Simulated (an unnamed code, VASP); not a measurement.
# Cross-check of Ca3Al2Si3O12 (glassy Ca3Al2Si3O12) between VASP and the unnamed code, part 2 of 2

Wanted: the spread between two codes on one cell, functional and k mesh. Of the first pair: The structure shown is the start of the unnamed-code relaxation below; VASP solves that cell, so the two are compared at the walk's first step.

VASP 6.6.1 and the unnamed code.

So far. Step 3 (VASP: single point, PBE, start cell, pair 1): The run ends at a pressure of 7.63 GPa, with forces up to 6.7 eV/Å.

## 4. Differences

Known differences besides the potentials themselves: fixed occupations in the unnamed code, narrow Gaussian smearing in VASP; the cutoff is 420 eV in the unnamed code and 520 eV in VASP (PREC = Accurate, projectors in real space). Total energies have different zeros and are not compared.

Forces on 10 of the 100 atoms, those with the largest forces and the largest differences (eV/Å; atoms numbered as in POSCAR):

```
atom         unnamed x, y, z            VASP x, y, z
 O29    1.781, -0.161, 3.982    1.781, -0.168, 4.068
 O30  -0.134, -1.925, -1.581  -0.188, -2.008, -1.607
 O35   0.941, -3.555, -1.792   0.947, -3.620, -1.836
 O36     1.520, 1.970, 1.478     1.533, 2.061, 1.525
 O41    1.347, -0.426, 3.626    1.356, -0.420, 3.694
 O44   4.083, -3.437, -3.868   4.131, -3.472, -3.931
 O45    2.090, 2.793, -2.224    2.135, 2.826, -2.252
 O65   -1.849, -2.877, 1.755   -1.856, -2.905, 1.771
 O85   1.650, -3.429, -2.538   1.664, -3.457, -2.544
Si89   -0.672, 2.511, -1.664   -0.743, 2.452, -1.684
```

The forces differ by 30 meV/Å r.m.s., which is 2.2 % of the r.m.s. force of 1.345 eV/Å (both taken over all components).

## 5. The unnamed code: relaxation, PBE

This run makes the geometry at which the two programs are then compared. The cell compared in this pair holds 1353.60 Å³, against 1289.93 Å³ for the pair before.

The structure compared here is the end of the unnamed-code relaxation.

This is the run of step 2 again, met here at its other cell.

## 6. VASP: single point, PBE, relaxed cell, pair 2

The same cell, functional and mesh now go to VASP, with its own data sets.

File INCAR:

```
SYSTEM = Ca3Al2Si3O12
PREC = Accurate
ENCUT = 600
EDIFF = 1E-06
NELM = 120
ISMEAR = 0
SIGMA = 0.01
LREAL = Auto
ALGO = Normal
GGA = PE
NBANDS = 376
LORBIT = 11
LWAVE = .FALSE.
LCHARG = .FALSE.
ISIF = 2
LASPH = .TRUE.
GGA_COMPAT = .FALSE.
EFERMI = MIDGAP
NCORE = 2
```

File POSCAR:

```
Ca3Al2Si3O12
1.0
   11.1063560000      0.0802740000     -0.1596830000
    0.0802740000     11.1561370000      0.0846250000
   -0.1596830000      0.0846250000     10.9281100000
Al Ca O Si
10 15 60 15
Direct
    0.8698500000      0.0384700000      0.0533200000
    0.0315300000      0.2899800000      0.7505600000
    0.5445600000      0.0792800000      0.5597000000
    0.9230600000      0.7062200000      0.2040600000
    0.1656300000      0.0288300000      0.7156500000
    0.2111300000      0.7187000000      0.4363600000
    0.6262200000      0.7068600000      0.8474700000
    0.7192000000      0.9709600000      0.8370600000
    0.0306400000      0.2553400000      0.0365800000
    0.7843700000      0.2286300000      0.8565100000
    0.2073000000      0.9794300000      0.0187500000
    0.4453000000      0.7792000000      0.3309600000
    0.0243900000      0.1472400000      0.3514800000
    0.1507800000      0.4649400000      0.2649600000
    0.5451000000      0.0322700000      0.0948400000
    0.2534200000      0.4136700000      0.8781900000
    0.3771700000      0.6594200000      0.9206500000
    0.7245600000      0.5821900000      0.3959200000
    0.3983700000      0.5455800000      0.6273700000
    0.4362500000      0.4678000000      0.1677700000
    0.0924800000      0.6445600000      0.6991200000
    0.4882900000      0.8267000000      0.6353100000
    0.8641200000      0.0920900000      0.6185000000
    0.2516600000      0.2706000000      0.5393900000
    0.7849600000      0.4655800000      0.6809500000
    0.7728300000      0.3664300000      0.1744300000
    0.2617400000      0.5812000000      0.7756500000
    0.9912300000      0.9479200000      0.9978500000
    0.1005200000      0.3894300000      0.6426700000
    0.2500600000      0.8812900000      0.3736600000
[... 64 atom lines left out ...]
    0.6540400000      0.2964600000      0.2141700000
    0.7128700000      0.8716900000      0.4748100000
    0.2062800000      0.6806900000      0.1320300000
    0.9773900000      0.8475600000      0.4570600000
    0.9804600000      0.8771300000      0.8653900000
    0.6264700000      0.7265500000      0.1380300000
```

File KPOINTS:

```
Automatic mesh
0
Gamma
1 1 1
0 0 0
```

The projector-augmented-wave data sets are Al, Ca_sv, O and Si (PBE family, release 64).

Run with:

```
> mpirun -np 8 vasp_gam
```

Numbers of over 12 decimals in the logs are rounded to 6 here.

What it wrote:

```text
[... set-up lines as in an earlier step ...]
 entering main loop
       N       E                     dE             d eps       ncg     rms          rms(c)
DAV:   1     0.764523481186E+04    0.76452E+04   -0.37703E+05   752   0.182E+03
DAV:   2     0.336029976769E+01   -0.76419E+04   -0.73931E+04   904   0.479E+02
DAV:   3    -0.804727370810E+03   -0.80809E+03   -0.80294E+03   896   0.166E+02
DAV:   4    -0.839636674200E+03   -0.34909E+02   -0.34746E+02   968   0.323E+01
[...]
DAV:  17    -0.736909335963E+03   -0.15280E-05   -0.16759E-04  1032   0.263E-02    0.176E-02
DAV:  18    -0.736909334157E+03    0.18056E-05   -0.58745E-05   920   0.152E-02    0.831E-03
DAV:  19    -0.736909333561E+03    0.59599E-06   -0.64427E-06   904   0.719E-03
   1 F= -.73690933E+03 E0= -.73690933E+03  d E =0.000000E+00
```

OUTCAR, selected parts (step 6):

```text
  Total        0.8270941      0.9630025      0.1438306      0.0070559      0.2994184     -0.1810425
  in kB        0.9789828      1.1398497      0.1702438      0.0083516      0.3544041     -0.2142893
  external PRESSURE =       0.7630254 kB  Pullay stress =       0.0000000 kB

  FREE ENERGIE OF THE ION-ELECTRON SYSTEM (eV)
  ---------------------------------------------------
  free  energy   TOTEN  =      -736.9093335614 eV

  energy  without entropy=     -736.9093335614  energy(sigma->0) =     -736.90933356

[... 1 part as in an earlier step ...]

[... 2 further parts left out ...]
[key lines of the parts left out:]
E-fermi :   4.1207
```

The run ends at a pressure of 0.08 GPa, with forces up to 0.088 eV/Å.

## 7. Side by side

What differs besides the data sets and the points named for the pairs above, as far as they apply: the cutoff is 420 eV in the unnamed code and 600 eV in VASP (PREC = Accurate, projectors in real space). Total energies have different zeros and are not compared.

Compared:

```
              quantity  unnamed  VASP  difference
        pressure (GPa)    0.02   0.08       -0.05
gap on the k mesh (eV)   3.814  3.812      +0.002
```

Forces on 7 of the 100 atoms, those with the largest forces and the largest differences (eV/Å; atoms numbered as in POSCAR):

```
atom        unnamed x, y, z            VASP x, y, z
 O30  0.001, -0.009, -0.005  -0.035, -0.076, -0.025
 O36    0.001, 0.002, 0.001    -0.005, 0.062, 0.056
 O48   -0.003, 0.006, 0.004   0.040, -0.070, -0.025
Si86    0.001, 0.004, 0.000    -0.012, 0.039, 0.072
Si89  -0.006, -0.003, 0.001  -0.050, -0.035, -0.049
Si91    0.007, 0.006, 0.005    0.030, -0.034, 0.051
Si99  0.006, -0.005, -0.007    0.049, -0.054, 0.000
```

The forces differ by 23 meV/Å r.m.s., where the r.m.s. force is 0.004 eV/Å in the unnamed code and 0.024 eV/Å in VASP: the atoms lie near their places of rest in the unnamed code, so a percentage would say little (all taken over all components). A gap on the mesh is an upper bound, since the band edges may lie between its points.

## 8. Summary of results

| Quantity | Value |
| --- | --- |
| r.m.s. force difference (single point, PBE, start cell, pair 1) | 2.2 % of the r.m.s. force |
| r.m.s. force difference (single point, PBE, relaxed cell, pair 2) | 23 meV/Å |

The r.m.s. force difference is 23 meV/Å (single point, PBE, relaxed cell, pair 2), beyond the 12 meV/Å picked in this series as the mark of a large difference. What causes the difference of the single point, PBE, relaxed cell, pair 2 pair stays open here. Such differences can come from data sets, numerical settings and the points named under the comparisons, not from the functional's error against experiment.

[Lines on the potential files, build, host, timing and source positions are cut from VASP's logs without a mark.]

[Logs are printed without paths, hosts, clocks, repeated set-up lines and the standing remarks that a program may print on its own settings, such as how far it seeks lower states.]

[Hosts, paths, dates, database ids (printed as entryN), source tags and the programs' standing remarks are cut or masked in the printed files.]

[VASP runs that did not converge can be left out without a line of their own.]
